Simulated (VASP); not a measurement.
VASP runs on NbN (space group Fm-3m) share one base input (PBE GGA, plane waves, VASP's PBE PAW potentials (set 64)) and change the settings named in each case.

POSCAR:
```
NbN
4.4226380
  0.0000000000   0.5000000000   0.5000000000
  0.5000000000   0.0000000000   0.5000000000
  0.5000000000   0.5000000000   0.0000000000
Nb N
1 1
Direct
  0.5000000000   0.5000000000   0.5000000000
  0.0000000000   0.0000000000   0.0000000000
```

KPOINTS:
```
Automatic mesh
0
Gamma
17 17 17
0 0 0
```

INCAR:
```
# general
SYSTEM   =  NbN
PREC     =  Accurate
ENCUT    =  400
LREAL    =  .False.
LASPH    =  .True.

# electronic loop
EDIFF    =  1E-6
NELM     =  100
ALGO     =  Normal
LMAXMIX  =  4

# smearing
ISMEAR   =  -1
SIGMA    =  0.1

# functional
GGA      =  PE

# ions
ISIF     =  2

# output
LWAVE    =  .False.
LCHARG   =  .False.
```

POTCAR, in this order: Nb_sv N (PBE.64 set). Program: vasp_std.

| change | E(σ→0) (eV/atom) | pressure (GPa) | −TS (eV) |
|---|---|---|---|
| base run | -10.2689 | -4.22 | -0.0313 |
| GGA removed, POTCAR Nb_sv N (LDA.64 set) | -11.4005 | (withheld) | -0.0313 |
| GGA_COMPAT = .FALSE., LNONCOLLINEAR = .TRUE., LSORBIT = .TRUE., MAGMOM = 0.0 0.0 0.0 0.0 0.0 0.0, program vasp_ncl | -10.3104 | -4.24 | -0.0312 |
| KPOINTS 1×1×1 Γ-centred mesh | -1.4273 | 104.58 | -0.7222 |
| LDAU = .TRUE., LDAUJ = 0 0, LDAUL = 2 -1, LDAUTYPE = 2, LDAUU = 6.0 0 | -7.6891 | (withheld) | (withheld) |

**Question.** Some entries are withheld; supply them.

**Answer.** 
- LDAU = .TRUE., LDAUJ = 0 0, LDAUL = 2 -1, LDAUTYPE = 2, LDAUU = 6.0 0, pressure (GPa): 9.40
- LDAU = .TRUE., LDAUJ = 0 0, LDAUL = 2 -1, LDAUTYPE = 2, LDAUU = 6.0 0, −TS (eV): -0.0282
- GGA removed, POTCAR Nb_sv N (LDA.64 set), pressure (GPa): -17.89

Energies of different potentials or functionals have different zeros.  At 400 eV the pressure can carry a Pulay error.

Left out are runs that ran out of time, are held back, or changed the cell or the kind of run, fixed moments of cells without a moment, rows past the twelfth, gaps on odd meshes, pressures of charged cells and columns that move by less than the noise.

The structure comes from a computed database's NbN entry; how it stands against other phases isn't given here. The cell was not relaxed at this level, its lattice was scaled by up to 2.5 %. VASP warned that the highest band is occupied, so more bands are needed.
